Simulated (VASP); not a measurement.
# GdNi3 (Fm-3m) in VASP: single point with PBE

Aim: the single point of GdNi3 with PBE.

All numbers are computed with VASP 6.6.1; they aren't measurements. Logs are shortened: lines on timing, memory, paths and dates and some standing lists are left out, and cuts for length are marked.

**1. The cell of the first run**

It takes space group Fm-3m (No. 225, cubic). Conventional cell: a = 6.691 Å, b = 6.691 Å, c = 6.691 Å, α = 90.00°, β = 90.00°, γ = 90.00°. Gd (site symmetry m-3m) has 14 Ni at 2.90 to 3.35 Å within 3.8 Å. Ni (site symmetry m-3m) has 8 Ni at 2.90 Å and 6 Gd at 3.35 Å within 3.8 Å. Within 3.8 Å of Ni (site symmetry -43m) lie 4 Gd at 2.90 Å and 10 Ni at 2.90 to 3.35 Å.

**2. Single point, PBE**

The input, POSCAR:

```
GdNi3
1.0
    0.0000000000      3.3457213400      3.3457213400
    3.3457213400      0.0000000000      3.3457213400
    3.3457213400      3.3457213400      0.0000000000
Gd Ni
1 3
Direct
    0.0000000000      0.0000000000      0.0000000000
    0.5000000000      0.5000000000      0.5000000000
    0.2500000000      0.2500000000      0.2500000000
    0.7500000000      0.7500000000      0.7500000000
```

The input, INCAR.step1:

```
SYSTEM = GdNi3
ALGO = Normal ; EDIFF = 1E-6
ENCUT = 520 ; GGA = PE
GGA_COMPAT = .FALSE. ; ISIF = 2
ISMEAR = -1 ; LASPH = .TRUE.
LCHARG = .TRUE. ; LMAXMIX = 6
LORBIT = 11 ; LREAL = .FALSE.
LWAVE = .FALSE. ; NBANDS = 32
NEDOS = 2001 ; NELM = 200
PREC = Accurate ; SIGMA = 0.1
```

The input, KPOINTS.step1:

```
k-points
0
G
  6 6 6
  0 0 0
```

The input, INCAR.step2:

```
SYSTEM = GdNi3
ALGO = Normal ; EDIFF = 1E-6
ENCUT = 520 ; GGA = PE
GGA_COMPAT = .FALSE. ; ICHARG = 11
ISIF = 2 ; ISMEAR = -5
LASPH = .TRUE. ; LCHARG = .FALSE.
LMAXMIX = 6 ; LORBIT = 11
LREAL = .FALSE. ; LWAVE = .FALSE.
NEDOS = 2001 ; NELM = 200
PREC = Accurate ; SIGMA = 0.1
```

The input, KPOINTS.step2:

```
k-points
0
G
  9 9 9
  0 0 0
```

Potentials or basis: VASP PAW PBE potentials, release 64 (Gd, Ni).

Started as:

```sh
$ cat potpaw_PBE.64/Gd/POTCAR potpaw_PBE.64/Ni/POTCAR > POTCAR
$ cp INCAR.step1 INCAR
$ cp KPOINTS.step1 KPOINTS
$ mpirun -np 1 vasp_std > vasp.out
$ cp INCAR.step2 INCAR
$ cp KPOINTS.step2 KPOINTS
$ mpirun -np 1 vasp_std > vasp.out
```

OUTCAR:

```text
SYSTEM = GdNi3
   EDIFF = 1E-6
   ENCUT = 520
   GGA = PE
   ICHARG = 11
   ISIF = 2
   ISMEAR = -5
   LASPH = .TRUE.
   LORBIT = 11
   LREAL = .FALSE.
   NELM = 200
   PREC = Accurate

 ion  position               nearest neighbor table
   1  0.000  0.000  0.000-   4 2.90   4 2.90   4 2.90   3 2.90   4 2.90   3 2.90   3 2.90   3 2.90

   2  0.500  0.500  0.500-   3 2.90   3 2.90   3 2.90   3 2.90   4 2.90   4 2.90   4 2.90   4 2.90

   3  0.250  0.250  0.250-   1 2.90   1 2.90   1 2.90   1 2.90   2 2.90   2 2.90   2 2.90   2 2.90

   4  0.750  0.750  0.750-   2 2.90   2 2.90   2 2.90   1 2.90   2 2.90   1 2.90   1 2.90   1 2.90

  LATTYP: Found a face centered cubic cell.
 ALAT       =     6.6914426800

  Lattice vectors:

 A1 = (   0.0000000000,   3.3457213400,   3.3457213400)
 A2 = (   3.3457213400,   0.0000000000,   3.3457213400)
 A3 = (   3.3457213400,   3.3457213400,   0.0000000000)

Analysis of symmetry for initial positions (statically):
=====================================================================
 Subroutine PRICEL returns:
 Original cell was already a primitive cell.

 Routine SETGRP: Setting up the symmetry group for a
 face centered cubic supercell.

 Subroutine GETGRP returns: Found 48 space group operations
 (whereof 48 operations were pure point group operations)
 out of a pool of 48 trial point group operations.

The static configuration has the point symmetry O_h .

Analysis of symmetry for dynamics (positions and initial velocities):
=====================================================================
 Subroutine PRICEL returns:
 Original cell was already a primitive cell.

 Routine SETGRP: Setting up the symmetry group for a
 face centered cubic supercell.

 Subroutine GETGRP returns: Found 48 space group operations
 (whereof 48 operations were pure point group operations)
 out of a pool of 48 trial point group operations.

The dynamic configuration has the point symmetry O_h .

 Subroutine INISYM returns: Found 48 space group operations
 (whereof 48 operations are pure point group operations),
 and found     1 'primitive' translations

----------------------------------------------------------------------------------------

                                     Primitive cell

  volume of cell :      74.9030

  direct lattice vectors                    reciprocal lattice vectors
     0.000000000  3.345721340  3.345721340    -0.149444604  0.149444604  0.149444604
     3.345721340  0.000000000  3.345721340     0.149444604 -0.149444604  0.149444604
     3.345721340  3.345721340  0.000000000     0.149444604  0.149444604 -0.149444604

  length of vectors
     4.731564495  4.731564495  4.731564495     0.258845647  0.258845647  0.258845647

  position of ions in fractional coordinates (direct lattice)
     0.000000000  0.000000000  0.000000000
     0.500000000  0.500000000  0.500000000
     0.250000000  0.250000000  0.250000000
     0.750000000  0.750000000  0.750000000

  ion indices of the primitive-cell ions
   primitive index   ion index
                 1           1
                 2           2
                 3           3
                 4           4

----------------------------------------------------------------------------------------

 KPOINTS: k-points

Automatic generation of k-mesh.
 Grid dimensions read from file:
 generate k-points for:    9    9    9

 Generating k-lattice:

  Cartesian coordinates                     Fractional coordinates (reciprocal lattice)
    -0.016604956  0.016604956  0.016604956     0.111111111  0.000000000  0.000000000
     0.016604956 -0.016604956  0.016604956     0.000000000  0.111111111  0.000000000
     0.016604956  0.016604956 -0.016604956     0.000000000  0.000000000  0.111111111

  Length of vectors
     0.028760627  0.028760627  0.028760627

  Shift w.r.t. Gamma in fractional coordinates (k-lattice)
     0.000000000  0.000000000  0.000000000

 TETIRR: Found    115 inequivalent tetrahedra from     4374

 Subroutine IBZKPT returns following result:
 ===========================================

 Found     35 irreducible k-points:

 Following reciprocal coordinates:
            Coordinates               Weight
  0.000000  0.000000  0.000000      1.000000
  0.111111  0.000000  0.000000      8.000000
  0.222222  0.000000  0.000000      8.000000
  0.333333  0.000000  0.000000      8.000000
  0.444444  0.000000  0.000000      8.000000
  0.111111  0.111111  0.000000      6.000000
[... 16 lines left out ...]
 -0.333333  0.333333  0.000000     12.000000
  0.444444  0.444444  0.000000      6.000000
 [... further k-points ...]
   k-points           NKPTS =     35   k-points in BZ     NKDIM =     35   number of bands    NBANDS=     28
   number of dos      NEDOS =   2001   number of ions     NIONS =      4
   total plane-waves  NPLWV =  46656
   dimension x,y,z NGX =    36 NGY =   36 NGZ =   36
   dimension x,y,z NGXF=    72 NGYF=   72 NGZF=   72
   ions per type =               1   3
   NGX,Y,Z   is equivalent  to a cutoff of  12.65, 12.65, 12.65 a.u.
   NGXF,Y,Z  is equivalent  to a cutoff of  25.30, 25.30, 25.30 a.u.
 SYSTEM =  GdNi3
   PREC   = accura    normal or accurate (medium, high low for compatibility)
   ISTART =      0    job   : 0-new  1-cont  2-samecut
   ICHARG =     11    charge: 1-file 2-atom 10-const
   ISPIN  =      1    spin polarized calculation?
   LNONCOLLINEAR =      F non collinear calculations
   LSORBIT =      F    spin-orbit coupling
   LASPH  =      T    aspherical Exc in radial PAW
   ENCUT  =  520.0 eV  38.22 Ry    6.18 a.u.   8.80  8.80  8.80*2*pi/ulx,y,z
   NELM   =    200;   NELMIN=  2; NELMDL=  0     # of ELM steps
   EDIFF  = 0.1E-05   stopping-criterion for ELM
   LREAL  =      F    real-space projection
   EDIFFG = 0.1E-04   stopping-criterion for IOM
   NSW    =      0    number of steps for IOM
   IBRION =     -1    ionic relax: 0-MD 1-quasi-New 2-CG
   NFREE  =      0    steps in history (QN), initial steepest desc. (CG)
   ISIF   =      2    stress and relaxation
   ISYM   =      2    0-nonsym 1-usesym 2-fastsym
   POTIM  = 0.5000    time-step for ionic-motion
   TEBEG  =    0.0;   TEEND  =   0.0 temperature during run
   PSTRESS=    0.0 pullay stress
   NELECT =      48.0000    total number of electrons
   NUPDOWN=      -1.0000    fix difference up-down
   EMIN   =  10.00;   EMAX   =-10.00  energy-range for DOS
   EFERMI =   0.00;   METHOD = LEGACY
   ISMEAR =    -5;   SIGMA  =   0.10  broadening in eV -4-tet -1-fermi 0-gaus
   EFERMI_NEDOS =   21; number of points for ismear=-14 and -15
   IALGO  =     38    algorithm
   IMIX   =      4    mixing-type and parameters
     AMIX     =   0.40;   BMIX     =  1.00
     AMIX_MAG =   1.60;   BMIX_MAG =  1.00
  volume/ion in A,a.u.               =      18.73       126.37
  Fermi-wavevector in a.u.,A,eV,Ry     =   1.411417  2.667192 27.104155  1.992099
  Thomas-Fermi vector in A             =   2.533271
   LORBIT       =     11    0 simple, 1 ext, 2 COOP (PROOUT), +10 PAW based schemes
   GGA     = PE    functional components
   LHFCALC =     F    Hartree Fock is set to
   AEXX    =    0.0000 exact exchange contribution
   IVDW    =     0    specifies the selected vdW correction
   LEPSILON=     F    determine dielectric tensor
   LRPA    =     F    only Hartree local field effects (RPA)
 non-spin polarized calculation
 Fermi weights with tetrahedron method with Bloechl corrections
  energy-cutoff  :      520.00
  volume of cell :       74.90
 maximum number of plane-waves:      2029

 number of electron      48.0000039 magnetization

 Free energy of the ion-electron system (eV)
  ---------------------------------------------------
  ext. energy  EPLUGINS =         0.00000000
  ---------------------------------------------------
  free energy    TOTEN  =       -19.67668538 eV

  energy without entropy =      -19.67668538  energy(sigma->0) =      -19.67668538

 E-fermi :   4.3312     XC(G=0): -11.0196

 val. band max:        4.3326063821   @ k =   0.2222   0.0000   0.0000
 cond. band min:       4.3263879864   @ k =   0.3333   0.2222   0.0000
 fundamental gap:     -0.0062183957
 Fermi energy:         4.3311703231

 k-point     1 :       0.0000    0.0000    0.0000
  band No.  band energies     occupation
      1     -37.5409      2.00000
      2     -15.5118      2.00000
      3     -15.5118      2.00000
      4     -15.5118      2.00000
      5      -1.5868      2.00000
      6       2.1745      2.00000
[... 20 lines left out ...]
     27       4.3088      2.00000
     28       6.1878      0.00000

 k-point     2 :       0.1111    0.0000    0.0000
  band No.  band energies     occupation
      1     -37.5407      2.00000
      2     -15.5202      2.00000
      3     -15.5129      2.00000
      4     -15.5129      2.00000
      5      -1.4283      2.00000
      6       2.2148      2.00000
[... 20 lines left out ...]
     27       4.3160      2.31332
     28       5.7109      0.00000

 k-point     3 :       0.2222    0.0000    0.0000
  band No.  band energies     occupation
      1     -37.5400      2.00000
      2     -15.5414      2.00000
      3     -15.5156      2.00000
      4     -15.5156      2.00000
      5      -0.9719      2.00000
      6       2.3285      2.00000
[... 20 lines left out ...]
     27       4.3326      0.27434
     28       4.8848      0.00000

 k-point     4 :       0.3333    0.0000    0.0000
  band No.  band energies     occupation
      1     -37.5394      2.00000
      2     -15.5652      2.00000
      3     -15.5186      2.00000
      4     -15.5186      2.00000
      5      -0.2734      2.00000
      6       2.2840      2.00000
[... 20 lines left out ...]
     27       4.3568      0.00000
     28       4.3934      0.00000

 k-point     5 :       0.4444    0.0000    0.0000
  band No.  band energies     occupation
      1     -37.5389      2.00000
      2     -15.5805      2.00000
      3     -15.5206      2.00000
      4     -15.5206      2.00000
      5       0.5801      2.00000
      6       1.4855      2.00000
[... 20 lines left out ...]
     27       4.4062      0.00000
     28       4.4656      0.00000

 k-point     6 :       0.1111    0.1111    0.0000
  band No.  band energies     occupation
      1     -37.5406      2.00000
      2     -15.5207      2.00000
      3     -15.5144      2.00000
      4     -15.5144      2.00000
      5      -1.3758      2.00000
      6       2.2237      2.00000
[... 463 lines left out ...]
      5       0.6715      2.00000
      6       1.6882      2.00000
[... 20 lines left out ...]
     27       4.3977      0.00000
     28       4.7922      0.00000

 k-point    22 :      -0.4444    0.3333    0.0000
  band No.  band energies     occupation
      1     -37.5383      2.00000
      2     -15.5703      2.00000
      3     -15.5452      2.00000
      4     -15.5299      2.00000
      5       1.2050      2.00000
      6       1.5867      2.00000
[... 20 lines left out ...]
     27       4.4258      0.00000
     28       4.4745      0.00000

 k-point    23 :      -0.3333    0.3333    0.0000
  band No.  band energies     occupation
      1     -37.5384      2.00000
      2     -15.5588      2.00000
      3     -15.5577      2.00000
      4     -15.5268      2.00000
      5       1.1183      2.00000
      6       1.8318      2.00000
[... 20 lines left out ...]
     27       4.3855      0.00000
     28       4.4293      0.00000

 k-point    24 :       0.4444    0.4444    0.0000
  band No.  band energies     occupation
      1     -37.5383      2.00000
      2     -15.5787      2.00000
      3     -15.5331      2.00000
      4     -15.5331      2.00000
      5       1.0159      2.00000
      6       1.5714      2.00000
[... 20 lines left out ...]
     27       4.4098      0.00000
     28       4.5926      0.00000

 [... further k-points ...]

------------------------ aborting loop because EDIFF is reached ----------------------------------------

  FORCE on cell =-STRESS in cart. coord.  units (eV):
  Direction    XX          YY          ZZ          XY          YZ          ZX
  --------------------------------------------------------------------------------------
  -------------------------------------------------------------------------------------
  Total       -9.5405392     -9.5405392     -9.5405392     -0.0000000      0.0000000      0.0000000
  in kB     -204.0723709   -204.0723709   -204.0723709     -0.0000000      0.0000000      0.0000000
  external PRESSURE =    -204.0723709 kB  Pullay stress =       0.0000000 kB

 VOLUME and BASIS-vectors are now :
 -----------------------------------------------------------------------------
  energy-cutoff  :      520.00
  volume of cell :       74.90
      direct lattice vectors                 reciprocal lattice vectors
     0.000000000  3.345721340  3.345721340    -0.149444604  0.149444604  0.149444604
     3.345721340  0.000000000  3.345721340     0.149444604 -0.149444604  0.149444604
     3.345721340  3.345721340  0.000000000     0.149444604  0.149444604 -0.149444604

 POSITION                                       TOTAL-FORCE (eV/Angst)
 -----------------------------------------------------------------------------------
      0.00000      0.00000      0.00000        -0.000000     -0.000000      0.000000
      3.34572      3.34572      3.34572        -0.000000     -0.000000      0.000000
      1.67286      1.67286      1.67286         0.000000      0.000000      0.000000
      5.01858      5.01858      5.01858        -0.000000     -0.000000     -0.000000
 -----------------------------------------------------------------------------------
    total drift:                                0.000000      0.000000      0.000000

  FREE ENERGIE OF THE ION-ELECTRON SYSTEM (eV)
  ---------------------------------------------------
  free  energy   TOTEN  =       -19.6766853766 eV

  energy  without entropy=      -19.6766853766  energy(sigma->0) =      -19.67668538

 total charge

# of ion       s       p       d       f       tot
--------------------------------------------------
    1        2.036   5.556   0.406   7.240  15.237
    2        0.402   0.211   8.389   0.000   9.002
    3        0.436   0.212   8.307   0.000   8.956
    4        0.436   0.212   8.307   0.000   8.956
--------------------------------------------------
tot          3.311   6.190  25.410   7.240  42.151
```

Run time: 3.9 min. Hardware: 1 thread of Intel Xeon 8259CL, shared host; peak memory 0.25 GiB.

What came out:

- Valence electrons inside the program's atomic spheres: Gd 15.24; Ni 9.00, 8.96 (each value once)

Levels at points of the mesh, in eV from the Fermi level:
| k point | band 21 | band 22 | band 23 | band 24 | band 25 | band 26 | band 27 | band 28 |
| --- | --- | --- | --- | --- | --- | --- | --- | --- |
| (0.00, 0.00, 0.00) | -0.24 | -0.11 | -0.11 | -0.11 | -0.02 | -0.02 | -0.02 | 1.86 |

Caveat: spin-orbit coupling is left out, which moves the levels of the heavy elements; the run has no spin polarisation; semilocal functionals describe open f shells poorly, which spoils levels, moments and volumes. Spin polarisation is off, so any magnetic state and its effect on volume and gap are missing.
